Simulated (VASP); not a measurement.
Computed with PBEsol GGA, VASP's PBE PAW potentials (set 64) (plane waves; VASP).

The input files of a VASP run:

KPOINTS:
```
Automatic mesh
0
Gamma
10 10 1
0 0 0
```

**INCAR**
```
SYSTEM = TaS2
PREC = Accurate; ENCUT = 400; LREAL = .FALSE.
LASPH = .TRUE.
EDIFF = 1E-6; NELM = 100; ALGO = Normal
LMAXMIX = 6
ISMEAR = 1; SIGMA = 0.1
GGA = PS
IBRION = 2; NSW = 60; ISIF = 4
EDIFFG = -0.02
LWAVE = .FALSE.; LCHARG = .FALSE.
```

File POSCAR:
```
TaS2
1
    3.3549812462    -0.0000001975    -0.0000000000
   -1.6774903271     2.9054990914    -0.0000000000
    0.0000000000    -0.0000000000    21.6855847456
Ta S
1 2
Direct
  0.0000000000   0.0000000000   0.5000000000
  0.3333330000   0.6666670000   0.5699096865
  0.6666670000   0.3333330000   0.4300903135
```

POTCAR, in this order: Ta_pv S (PBE.64 set). Program: vasp_std.

Output of the run:

OSZICAR:
```
       N       E                     dE             d eps       ncg     rms          rms(c)
DAV:   1     0.124412506668E+03    0.12441E+03   -0.96168E+03   532   0.941E+02
DAV:   2    -0.132126733905E+02   -0.13763E+03   -0.13461E+03   532   0.217E+02
DAV:   3    -0.258402481809E+02   -0.12628E+02   -0.12550E+02   595   0.669E+01
DAV:   4    -0.260452965223E+02   -0.20505E+00   -0.20470E+00   599   0.985E+00
DAV:   5    -0.260506833457E+02   -0.53868E-02   -0.53847E-02   574   0.146E+00    0.202E+01
DAV:   6    -0.246656974353E+02    0.13850E+01   -0.66973E+00   525   0.170E+01    0.107E+01
DAV:   7    -0.245338260786E+02    0.13187E+00   -0.99279E-01   539   0.600E+00    0.267E+00
DAV:   8    -0.245184496399E+02    0.15376E-01   -0.13791E-01   577   0.250E+00    0.831E-01
DAV:   9    -0.245157523830E+02    0.26973E-02   -0.82328E-03   592   0.655E-01    0.356E-01
DAV:  10    -0.245143637617E+02    0.13886E-02   -0.57357E-03   582   0.525E-01    0.756E-02
DAV:  11    -0.245141341467E+02    0.22962E-03   -0.63425E-04   588   0.165E-01    0.796E-02
DAV:  12    -0.245140116441E+02    0.12250E-03   -0.70958E-04   567   0.144E-01    0.615E-02
DAV:  13    -0.245140827444E+02   -0.71100E-04   -0.11485E-04   613   0.702E-02    0.225E-02
DAV:  14    -0.245145946083E+02   -0.51186E-03   -0.11234E-04   553   0.628E-02    0.133E-02
DAV:  15    -0.245146947818E+02   -0.10017E-03   -0.94424E-06   588   0.215E-02    0.124E-02
DAV:  16    -0.245148100571E+02   -0.11528E-03   -0.45458E-06   543   0.128E-02    0.767E-03
DAV:  17    -0.245148386668E+02   -0.28610E-04   -0.40370E-07   469   0.339E-03    0.469E-03
DAV:  18    -0.245148618663E+02   -0.23200E-04   -0.78906E-07   441   0.374E-03    0.123E-03
DAV:  19    -0.245148675740E+02   -0.57077E-05   -0.16179E-07   406   0.159E-03    0.413E-04
DAV:  20    -0.245148695347E+02   -0.19607E-05   -0.77437E-08   392   0.107E-03    0.264E-04
DAV:  21    -0.245148704566E+02   -0.92187E-06   -0.39302E-08   364   0.631E-04
   1 F= -.24514870E+02 E0= -.24514112E+02  d E =-.245149E+02
       N       E                     dE             d eps       ncg     rms          rms(c)
DAV:   1    -0.245361283225E+02   -0.21259E-01   -0.65255E-01   420   0.630E+00    0.637E-01
DAV:   2    -0.245221768067E+02    0.13952E-01   -0.71823E-02   571   0.160E+00    0.425E-01
DAV:   3    -0.245205412656E+02    0.16355E-02   -0.50086E-03   535   0.502E-01    0.179E-01
DAV:   4    -0.245192533939E+02    0.12879E-02   -0.26609E-03   591   0.300E-01    0.875E-02
DAV:   5    -0.245190185840E+02    0.23481E-03   -0.34532E-04   613   0.115E-01    0.519E-02
DAV:   6    -0.245188850017E+02    0.13358E-03   -0.79131E-05   581   0.540E-02    0.156E-02
DAV:   7    -0.245188487182E+02    0.36284E-04   -0.29479E-05   581   0.268E-02    0.136E-02
DAV:   8    -0.245188580170E+02   -0.92988E-05   -0.22850E-05   553   0.219E-02    0.873E-03
DAV:   9    -0.245189040890E+02   -0.46072E-04   -0.11840E-05   546   0.146E-02    0.362E-03
DAV:  10    -0.245189558309E+02   -0.51742E-04   -0.57684E-06   531   0.997E-03    0.386E-03
DAV:  11    -0.245189936567E+02   -0.37826E-04   -0.12528E-06   427   0.455E-03    0.108E-03
DAV:  12    -0.245190065968E+02   -0.12940E-04   -0.30733E-07   427   0.235E-03    0.515E-04
DAV:  13    -0.245190110845E+02   -0.44877E-05   -0.57229E-08   357   0.982E-04    0.283E-04
DAV:  14    -0.245190131385E+02   -0.20540E-05   -0.37031E-08   343   0.874E-04    0.433E-04
DAV:  15    -0.245190136343E+02   -0.49574E-06   -0.82012E-09   301   0.394E-04
   2 F= -.24519014E+02 E0= -.24518171E+02  d E =-.414318E-02
       N       E                     dE             d eps       ncg     rms          rms(c)
DAV:   1    -0.245190140558E+02   -0.91730E-06   -0.10465E-05   462   0.252E-02    0.252E-03
DAV:   2    -0.245190137588E+02    0.29702E-06   -0.10162E-06   259   0.635E-03
   3 F= -.24519014E+02 E0= -.24518172E+02  d E =-.414330E-02
       N       E                     dE             d eps       ncg     rms          rms(c)
DAV:   1    -0.245209065895E+02   -0.18925E-02   -0.10051E-01   420   0.213E+00    0.299E-01
DAV:   2    -0.245200517322E+02    0.85486E-03   -0.80765E-03   441   0.608E-01    0.126E-01
DAV:   3    -0.245199224439E+02    0.12929E-03   -0.32158E-04   602   0.135E-01    0.733E-02
DAV:   4    -0.245198110768E+02    0.11137E-03   -0.32660E-04   567   0.105E-01    0.230E-02
DAV:   5    -0.245198023066E+02    0.87702E-05   -0.35870E-05   564   0.414E-02    0.116E-02
DAV:   6    -0.245197974602E+02    0.48465E-05   -0.32793E-06   567   0.121E-02    0.545E-03
DAV:   7    -0.245197971877E+02    0.27249E-06   -0.23992E-06   506   0.758E-03
   4 F= -.24519797E+02 E0= -.24518947E+02  d E =-.783429E-03
       N       E                     dE             d eps       ncg     rms          rms(c)
DAV:   1    -0.245286852661E+02   -0.88878E-02   -0.76470E-01   420   0.588E+00    0.846E-01
DAV:   2    -0.245221702054E+02    0.65151E-02   -0.62226E-02   434   0.169E+00    0.353E-01
DAV:   3    -0.245212203854E+02    0.94982E-03   -0.24851E-03   588   0.376E-01    0.207E-01
DAV:   4    -0.245204409517E+02    0.77943E-03   -0.27453E-03   553   0.304E-01    0.674E-02
DAV:   5    -0.245203726983E+02    0.68253E-04   -0.28578E-04   577   0.118E-01    0.340E-02
DAV:   6    -0.245203291984E+02    0.43500E-04   -0.32158E-05   582   0.369E-02    0.166E-02
DAV:   7    -0.245203093325E+02    0.19866E-04   -0.19725E-05   574   0.215E-02    0.931E-03
DAV:   8    -0.245203247286E+02   -0.15396E-04   -0.87961E-06   532   0.127E-02    0.619E-03
DAV:   9    -0.245203664747E+02   -0.41746E-04   -0.14288E-05   490   0.168E-02    0.314E-03
DAV:  10    -0.245204074061E+02   -0.40931E-04   -0.36151E-06   522   0.895E-03    0.357E-03
DAV:  11    -0.245204191813E+02   -0.11775E-04   -0.11243E-07   378   0.180E-03    0.165E-03
DAV:  12    -0.245204387921E+02   -0.19611E-04   -0.64296E-07   378   0.246E-03    0.692E-04
DAV:  13    -0.245204419033E+02   -0.31112E-05   -0.45006E-08   357   0.798E-04    0.677E-04
DAV:  14    -0.245204434191E+02   -0.15158E-05   -0.19693E-08   308   0.485E-04    0.170E-04
DAV:  15    -0.245204437447E+02   -0.32558E-06   -0.31134E-09   280   0.236E-04
   5 F= -.24520444E+02 E0= -.24519574E+02  d E =-.142999E-02
       N       E                     dE             d eps       ncg     rms          rms(c)
DAV:   1    -0.245210266137E+02   -0.58319E-03   -0.46149E-02   420   0.144E+00    0.198E-01
DAV:   2    -0.245205940469E+02    0.43257E-03   -0.37169E-03   476   0.412E-01    0.855E-02
DAV:   3    -0.245205224570E+02    0.71590E-04   -0.14690E-04   602   0.904E-02    0.493E-02
DAV:   4    -0.245204628274E+02    0.59630E-04   -0.13513E-04   581   0.677E-02    0.150E-02
DAV:   5    -0.245204636391E+02   -0.81170E-06   -0.14740E-05   556   0.266E-02    0.774E-03
DAV:   6    -0.245204700976E+02   -0.64584E-05   -0.13401E-06   371   0.792E-03    0.343E-03
DAV:   7    -0.245204804593E+02   -0.10362E-04   -0.15850E-06   406   0.651E-03    0.199E-03
DAV:   8    -0.245204992562E+02   -0.18797E-04   -0.22457E-06   490   0.593E-03    0.140E-03
DAV:   9    -0.245205109804E+02   -0.11724E-04   -0.12780E-06   427   0.418E-03    0.648E-04
DAV:  10    -0.245205198454E+02   -0.88650E-05   -0.10246E-06   427   0.316E-03    0.861E-04
DAV:  11    -0.245205211361E+02   -0.12907E-05   -0.49900E-08   350   0.938E-04    0.477E-04
DAV:  12    -0.245205235796E+02   -0.24435E-05   -0.19947E-07   392   0.130E-03    0.118E-04
DAV:  13    -0.245205237910E+02   -0.21136E-06   -0.82111E-09   315   0.400E-04
   6 F= -.24520524E+02 E0= -.24519659E+02  d E =-.151003E-02
```

File OUTCAR:
```
------------------------ aborting loop because EDIFF is reached ----------------------------------------
  FORCE on cell =-STRESS in cart. coord.  units (eV):
  Direction    XX          YY          ZZ          XY          YZ          ZX
  --------------------------------------------------------------------------------------
  Total       -0.0193042     -0.0193042     -0.0220287     -0.0000000      0.0000000     -0.0000000
  in kB       -0.1463120     -0.1463120     -0.1669622     -0.0000000      0.0000000     -0.0000000
  external PRESSURE =      -0.1531954 kB  Pullay stress =       0.0000000 kB
  volume of cell :      211.39
      direct lattice vectors                 reciprocal lattice vectors
     3.328825189 -0.000000200 -0.000000000     0.300406293  0.173439618  0.000000000
    -1.664412305  2.882847282  0.000000000     0.000000021  0.346879296  0.000000000
    -0.000000000  0.000000000 22.027710139     0.000000000  0.000000000  0.045397365
  FREE ENERGIE OF THE ION-ELECTRON SYSTEM (eV)
  ---------------------------------------------------
  free  energy   TOTEN  =       -24.5205237910 eV

  energy  without entropy=      -24.5179279869  energy(sigma->0) =      -24.51965852

 reached required accuracy - stopping structural energy minimisation
```
(Selected blocks of OUTCAR.)

File CONTCAR:
```
TaS2
   1.00000000000000
     3.3288251886680640   -0.0000002004604084   -0.0000000000000000
    -1.6644123045389518    2.8828472822985440    0.0000000000000000
    -0.0000000000000004    0.0000000000000000   22.0277101390062846
  Ta              S
     1     2
Direct
     0.0000000000000000    0.0000000000000000    0.5000000000000000
     0.3333330000000032    0.6666669999999968    0.5696358782906498
     0.6666669999999968    0.3333330000000032    0.4303641217093501
```

The cell holds a wide vacuum, so values per volume refer to the whole cell.

The cell is a sheet with vacuum, built from a generated structure.
